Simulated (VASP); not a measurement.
# La6In (P1) in VASP: further runs

Runs on La6In. Level: PBE+D4. Tasks: single point, molecular dynamics.

Program: VASP 6.6.1. These are calculated values, not measurements. Logs are shortened: lines on timing, memory, paths and dates and some standing lists are left out, and cuts for length are marked.

## Step 1: The cell of the first run

The typed cell holds 7 atoms: a = 7.417 Å, b = 5.152 Å, c = 7.480 Å, α = 90.24°, β = 89.32°, γ = 88.89°.

## Step 2: Single point, PBE+D4

Contents of INCAR:

```
PREC = Accurate ; ENCUT = 520
EDIFF = 1E-7 ; ISMEAR = -1
SIGMA = 0.1 ; LREAL = F
LASPH = T ; NELM = 100
ALGO = Normal ; ISIF = 2
LWAVE = F ; LCHARG = F
GGA = PE ; IVDW = 13
NBANDS = 48
```

Contents of KPOINTS:

```
Automatic mesh
0
Gamma
  2 3 2
```

Contents of POSCAR:

```
La6In
1.0
    5.2759550000      0.0713530000     -5.2130900000
    0.0279290000      5.1519290000     -0.0434240000
    5.3205420000     -0.0154950000      5.2576770000
La In
6 1
Direct
    0.2838122426      0.5322319178      0.7532692485
    0.7256766824      0.5210093950      0.2379231680
    0.9787026473      0.9938525635      0.5239247366
    0.5415733280      0.9972354827      0.0520997114
    0.2391137629      0.4770752421      0.2488066653
    0.7152819227      0.4677834012      0.7327125772
    0.9706456886      0.0034506372      0.9873455850
```

Potentials or basis: VASP PAW PBE potentials, release 64 (La, In_d).

Launch:

```
cat potpaw_PBE.64/La/POTCAR potpaw_PBE.64/In_d/POTCAR > POTCAR
mpirun -np 1 vasp_std > vasp.out
```

OUTCAR:

```text
PREC = Accurate
   ENCUT = 520
   EDIFF = 1E-7
   ISMEAR = -1
   LREAL = F
   LASPH = T
   NELM = 100
   ISIF = 2
   GGA = PE
   IVDW = 13

 ion  position               nearest neighbor table
   1  0.284  0.532  0.753-   6 3.21   7 3.74
   2  0.726  0.521  0.238-   4 3.12   4 3.35   5 3.62   7 3.62   7 3.69
   3  0.979  0.994  0.524-   6 3.45   7 3.47
   4  0.542  0.997  0.052-   2 3.12   7 3.21   2 3.35   5 3.60   6 3.65
   5  0.239  0.477  0.249-   4 3.60   2 3.62   7 3.74
   6  0.715  0.468  0.733-   1 3.21   3 3.45   7 3.59   4 3.65
   7  0.971  0.003  0.987-   4 3.21   3 3.47   6 3.59   2 3.62   2 3.69   5 3.74   1 3.74

  LATTYP: Found a triclinic cell.
 ALAT       =     7.4800785227
 B/A-ratio  =     1.3998813064
 C/A-ratio  =     1.5818199407
 COS(alpha) =     0.0002712165
 COS(beta)  =     0.6378500971
 COS(gamma) =     0.7059059786

  Lattice vectors:

 A1 = (  -5.3205420000,   0.0154950000,  -5.2576770000)
 A2 = (  -0.0445870000,   0.0868480000, -10.4707670000)
 A3 = ( -10.6244260000,  -5.2077870000,  -0.0011630000)

Analysis of symmetry for initial positions (statically):
=====================================================================
 Subroutine PRICEL returns:
 Original cell was already a primitive cell.

 Routine SETGRP: Setting up the symmetry group for a
 triclinic supercell.

 Subroutine GETGRP returns: Found  1 space group operations
 (whereof  1 operations were pure point group operations)
 out of a pool of  2 trial point group operations.

The static configuration has the point symmetry C_1 .

Analysis of symmetry for dynamics (positions and initial velocities):
=====================================================================
 Subroutine PRICEL returns:
 Original cell was already a primitive cell.

 Routine SETGRP: Setting up the symmetry group for a
 triclinic supercell.

 Subroutine GETGRP returns: Found  1 space group operations
 (whereof  1 operations were pure point group operations)
 out of a pool of  2 trial point group operations.

The dynamic configuration has the point symmetry C_1 .

 Subroutine INISYM returns: Found  1 space group operations
 (whereof  1 operations are pure point group operations),
 and found     1 'primitive' translations

[... 85 lines left out ...]
   ENCUT  =  520.0 eV  38.22 Ry    6.18 a.u.  13.79  9.58 13.91*2*pi/ulx,y,z
   NELM   =    100;   NELMIN=  2; NELMDL= -5     # of ELM steps
   EDIFF  = 0.1E-06   stopping-criterion for ELM
   LREAL  =      F    real-space projection
   EDIFFG = 0.1E-05   stopping-criterion for IOM
   NSW    =      0    number of steps for IOM
   IBRION =     -1    ionic relax: 0-MD 1-quasi-New 2-CG
   NFREE  =      0    steps in history (QN), initial steepest desc. (CG)
   ISIF   =      2    stress and relaxation
   ISYM   =      2    0-nonsym 1-usesym 2-fastsym
   POTIM  = 0.5000    time-step for ionic-motion
   TEBEG  =    0.0;   TEEND  =   0.0 temperature during run
   PSTRESS=    0.0 pullay stress
   NELECT =      79.0000    total number of electrons
   NUPDOWN=      -1.0000    fix difference up-down
   EMIN   =  10.00;   EMAX   =-10.00  energy-range for DOS
   EFERMI =   0.00;   METHOD = LEGACY
   ISMEAR =    -1;   SIGMA  =   0.10  broadening in eV -4-tet -1-fermi 0-gaus
   EFERMI_NEDOS =   21; number of points for ismear=-14 and -15
   IALGO  =     38    algorithm
   IMIX   =      4    mixing-type and parameters
     AMIX     =   0.40;   BMIX     =  1.00
     AMIX_MAG =   1.60;   BMIX_MAG =  1.00
  volume/ion in A,a.u.               =      40.83       275.50
  Fermi-wavevector in a.u.,A,eV,Ry     =   1.066450  2.015298 15.474121  1.137316
  Thomas-Fermi vector in A             =   2.202035
   LORBIT       =      0    0 simple, 1 ext, 2 COOP (PROOUT), +10 PAW based schemes
   GGA     = PE    functional components
   LHFCALC =     F    Hartree Fock is set to
   AEXX    =    0.0000 exact exchange contribution
   IVDW    =    13    specifies the selected vdW correction
   LEPSILON=     F    determine dielectric tensor
   LRPA    =     F    only Hartree local field effects (RPA)
 non-spin polarized calculation
  energy-cutoff  :      520.00
  volume of cell :      285.78
 maximum number of plane-waves:      7714
 NGX is ok and might be reduce to    56
   NGX = 27   NGY = 19   NGZ = 27

 number of electron      78.9999996 magnetization

 Free energy of the ion-electron system (eV)
  ---------------------------------------------------
  ext. energy  EPLUGINS =         0.00000000
  ---------------------------------------------------
  free energy    TOTEN  =       -30.82892387 eV

  energy without entropy =      -30.44082693  energy(sigma->0) =      -30.63487540

 E-fermi :   6.3747     XC(G=0):  -8.9903

 val. band max:        6.3525817361   @ k =   0.5000   0.3333   0.5000
 cond. band min:       6.3816326536   @ k =   0.5000   0.0000   0.5000
 fundamental gap:      0.0290509176
 Fermi energy:         6.3747095823

 k-point     1 :       0.0000    0.0000    0.0000
  band No.  band energies     occupation
      1     -26.7989      2.00000
      2     -26.7107      2.00000
      3     -26.6665      2.00000
      4     -26.5388      2.00000
      5     -26.4268      2.00000
      6     -26.2107      2.00000
[... 397 lines left out ...]
     47       7.3569      0.00011
     48       7.4457      0.00004

------------------------ aborting loop because EDIFF is reached ----------------------------------------

  DFT-D4 for vdW energy calculation

  Edisp (eV):   -1.83437

  FORCE on cell =-STRESS in cart. coord.  units (eV):
  Direction    XX          YY          ZZ          XY          YZ          ZX
  --------------------------------------------------------------------------------------
  -------------------------------------------------------------------------------------
  Total      -6.14946    -6.54463    -5.87205    -1.06680     0.43091    -0.81980
  in kB     -34.47605   -36.69154   -32.92079    -5.98084     2.41586    -4.59610
  external pressure =      -34.70 kB  Pullay stress =        0.00 kB

 VOLUME and BASIS-vectors are now :
 -----------------------------------------------------------------------------
  energy-cutoff  :      520.00
  volume of cell :      285.78
      direct lattice vectors                 reciprocal lattice vectors
     5.275955000  0.071353000 -5.213090000     0.094781377 -0.001322285 -0.095918556
     0.027929000  5.151929000 -0.043424000    -0.001030077  0.194121246  0.001614492
     5.320542000 -0.015495000  5.257677000     0.093969089  0.000292207  0.095106269

 POSITION                                       TOTAL-FORCE (eV/Angst)
 -----------------------------------------------------------------------------------
      5.52005      2.75060      2.45780        -0.336056     -0.121404      0.453997
      5.10907      2.73230     -2.55472         0.562279     -0.082899     -0.249178
      7.97891      5.18197     -2.39059        -0.008651     -0.002702     -0.219149
      3.16237      5.17552     -2.59265        -0.738325      0.059305      0.409915
      2.59866      2.47106      0.04091        -0.371057      0.016625      0.217504
      7.68529      2.44967      0.10322         0.432740      0.176004     -0.139325
     10.37439      0.07174      0.13093         0.459069     -0.044929     -0.473763
 -----------------------------------------------------------------------------------
    total drift:                               -0.001553      0.000825     -0.000318

  FREE ENERGIE OF THE ION-ELECTRON SYSTEM (eV)
  ---------------------------------------------------
  free  energy   TOTEN  =       -32.6632938511 eV

  energy  without entropy=      -32.2751969132  energy(sigma->0) =      -32.46924538
```

OSZICAR:

```text
N       E                     dE             d eps       ncg     rms          rms(c)
DAV:   1     0.110052764820E+04    0.11005E+04   -0.26432E+04   768   0.217E+03
DAV:   2     0.288407240331E+03   -0.81212E+03   -0.78941E+03  1128   0.478E+02
DAV:   3     0.933578495060E+01   -0.27907E+03   -0.27613E+03  1192   0.345E+02
[... 15 lines left out ...]
DAV:  19    -0.308289233308E+02   -0.31862E-06   -0.37737E-06   816   0.525E-03    0.181E-04
DAV:  20    -0.308289235214E+02   -0.19054E-06   -0.23405E-06   704   0.393E-03    0.877E-05
DAV:  21    -0.308289236761E+02   -0.15472E-06   -0.15793E-06   648   0.291E-03    0.479E-05
DAV:  22    -0.308289237895E+02   -0.11339E-06   -0.11529E-06   576   0.259E-03    0.395E-05
DAV:  23    -0.308289238724E+02   -0.82947E-07   -0.86763E-07   576   0.216E-03
   1 F= -.32663294E+02 E0= -.32469245E+02  d E =-.388097E+00
```

It took 7.3 min on 1 thread of AMD EPYC, shared host; peak memory 0.35 GiB.

Results:

| Quantity | Value |
| --- | --- |
| Free energy | -32.6633 eV |
| Pressure | -3.5 GPa |
| Largest force | 0.847 eV/Å |
| Band gap on the k mesh | zero (an odd number of electrons rules out a gap without spin polarisation) |
| Dispersion energy per atom | -0.262 eV |

Forces in eV/Å, atoms in the order of the input:
```
La  -0.336 -0.121  0.454
La   0.562 -0.083 -0.249
La  -0.009 -0.003 -0.219
La  -0.738  0.059  0.410
La  -0.371  0.017  0.218
La   0.433  0.176 -0.139
In   0.459 -0.045 -0.474
```

Stress tensor (GPa, compression positive):
```
-3.45 -0.60 -0.46
-0.60 -3.67  0.24
-0.46  0.24 -3.29
```

Caveat: the k points lie up to 0.42 Å⁻¹ apart, too coarse for converged energies and pressures of a metal; spin-orbit coupling is left out, which moves the levels of the heavy elements.

## Step 3: Single point, PBE+D4

Contents of INCAR:

```
SYSTEM = La6In
PREC = Accurate
ENCUT = 520
EDIFF = 1E-6
ISMEAR = -1
SIGMA = 0.1
LREAL = .FALSE.
LASPH = .TRUE.
NELM = 100
ALGO = Normal
ISIF = 2
LWAVE = .FALSE.
LCHARG = .FALSE.
GGA = PE
IVDW = 13
NBANDS = 48
```

Contents of KPOINTS:

```
regular mesh
0
G
  2 3 2
  0 0 0
```

Contents of POSCAR:

```
La6In
1.0
    5.2759550000      0.0713530000     -5.2130900000
    0.0279290000      5.1519290000     -0.0434240000
    5.3205420000     -0.0154950000      5.2576770000
La In
6 1
Direct
    0.2896503731      0.5367186890      0.7533399134
    0.7180190486      0.5174110337      0.2374780685
    0.9883058395      0.9951854344      0.5219933102
    0.5401987459      0.9981486343      0.0523844060
    0.2367537268      0.4829527431      0.2520381578
    0.7116116196      0.4662243347      0.7333523424
    0.9752513350     -0.0069324979      0.9796948244
```

Potentials or basis: VASP PAW PBE potentials, release 64 (La, In_d).

Launch:

```
cat potpaw_PBE.64/La/POTCAR potpaw_PBE.64/In_d/POTCAR > POTCAR
mpirun -np 1 vasp_std > vasp.out
```

OUTCAR:

```text
SYSTEM = La6In
   PREC = Accurate
   ENCUT = 520
   EDIFF = 1E-6
   ISMEAR = -1
   LREAL = .FALSE.
   LASPH = .TRUE.
   NELM = 100
   ISIF = 2
   GGA = PE
   IVDW = 13

 ion  position               nearest neighbor table
   1  0.290  0.537  0.753-   6 3.15   3 3.67   7 3.67
   2  0.718  0.517  0.237-   4 3.12   4 3.31   5 3.58   7 3.67   7 3.78
   3  0.988  0.995  0.522-   7 3.42   6 3.51   1 3.67
[... 610 lines left out ...]
  --------------------------------------------------------------------------------------
  -------------------------------------------------------------------------------------
  Total      -6.34143    -6.51928    -5.99227    -1.08283     0.53690    -0.61266
  in kB     -35.55230   -36.54942   -33.59481    -6.07075     3.01005    -3.43476
  external pressure =      -35.23 kB  Pullay stress =        0.00 kB

 VOLUME and BASIS-vectors are now :
 -----------------------------------------------------------------------------
  energy-cutoff  :      520.00
  volume of cell :      285.78
      direct lattice vectors                 reciprocal lattice vectors
     5.275955000  0.071353000 -5.213090000     0.094781377 -0.001322285 -0.095918556
     0.027929000  5.151929000 -0.043424000    -0.001030077  0.194121246  0.001614492
     5.320542000 -0.015495000  5.257677000     0.093969089  0.000292207  0.095106269

 POSITION                                       TOTAL-FORCE (eV/Angst)
 -----------------------------------------------------------------------------------
      5.55135      2.77413      2.42754        -0.351269     -0.149042      0.492209
      5.06620      2.71322     -2.51698         0.658397     -0.063494     -0.293158
      8.01934      5.18956     -2.45087        -0.080137      0.001541     -0.178377
      3.15665      5.18012     -2.58403        -0.689445      0.025196      0.349652
      2.60357      2.50113      0.06994        -0.416349     -0.008745      0.162649
      7.66928      2.44137      0.12579         0.468852      0.186792     -0.264778
     10.38562      5.17062      0.02372         0.409951      0.007751     -0.268198
 -----------------------------------------------------------------------------------
    total drift:                                0.001350      0.000517      0.000891

  FREE ENERGIE OF THE ION-ELECTRON SYSTEM (eV)
  ---------------------------------------------------
  free  energy   TOTEN  =       -32.6254827800 eV

  energy  without entropy=      -32.2415773399  energy(sigma->0) =      -32.43353006
```

OSZICAR:

```text
N       E                     dE             d eps       ncg     rms          rms(c)
DAV:   1     0.109680426483E+04    0.10968E+04   -0.26446E+04   768   0.217E+03
DAV:   2     0.286798062932E+03   -0.81001E+03   -0.78808E+03  1128   0.476E+02
DAV:   3     0.962267563930E+01   -0.27718E+03   -0.27438E+03  1192   0.345E+02
DAV:   4    -0.243697107866E+02   -0.33992E+02   -0.32935E+02  1440   0.127E+02
[... 10 lines left out ...]
DAV:  15    -0.307907254463E+02   -0.15673E-04   -0.16215E-04  1416   0.574E-02    0.985E-03
DAV:  16    -0.307907309106E+02   -0.54643E-05   -0.54576E-05   968   0.333E-02    0.370E-03
DAV:  17    -0.307907337723E+02   -0.28616E-05   -0.22179E-05   880   0.203E-02    0.115E-03
DAV:  18    -0.307907350240E+02   -0.12518E-05   -0.10792E-05   712   0.133E-02    0.670E-04
DAV:  19    -0.307907355439E+02   -0.51993E-06   -0.64028E-06   640   0.110E-02
   1 F= -.32625483E+02 E0= -.32433530E+02  d E =-.383905E+00
```

It took 6.2 min on 1 thread of AMD EPYC, shared host; peak memory 0.35 GiB.

Results:

```
Free energy                : -32.6255 eV
Pressure                   : -3.5 GPa
Largest force              : 0.773 eV/Å
Band gap on the k mesh     : zero (an odd number of electrons rules out a gap without spin polarisation)
Dispersion energy per atom : -0.262 eV
```

Forces on the atoms (eV/Å):
```
La  -0.351 -0.149  0.492
La   0.658 -0.063 -0.293
La  -0.080  0.002 -0.178
La  -0.689  0.025  0.350
La  -0.416 -0.009  0.163
La   0.469  0.187 -0.265
In   0.410  0.008 -0.268
```

Caveat: the k points lie up to 0.42 Å⁻¹ apart, too coarse for converged energies and pressures of a metal; spin-orbit coupling is left out, which moves the levels of the heavy elements.

[end of part 1 of 2]

The gap in the log of VASP goes by the Fermi energy; the results here count the filled bands.